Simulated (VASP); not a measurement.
Data:

```
InSb
1.0
    0.00000     3.16476     3.21100
    3.27615     0.00000     3.21100
    3.27615     3.16476     0.00000
In Sb
1 1
Direct
  0.00000   0.00000   0.00000
  0.24265   0.25735   0.25735
```

The numbers are results of PBE GGA, VASP's PBE PAW potentials (set 64) (plane waves; VASP 6.6.1), not measurements. Numerical set-up: 400 eV cut-off, 7×7×7 Γ-centred mesh, Gaussian smearing of 0.050 eV, potentials In_d Sb.

Question: Give the stress tensor in GPa (positive for a compressed cell).

Answer: 
```
 3.76   0.00   0.00
 0.00   4.68  -1.10
 0.00  -1.10   4.37
```
The pressure is its mean diagonal, 4.27 GPa.

The compound is InSb in the zinc blende structure. The cell was not relaxed at this level, atoms are displaced from their ideal sites.
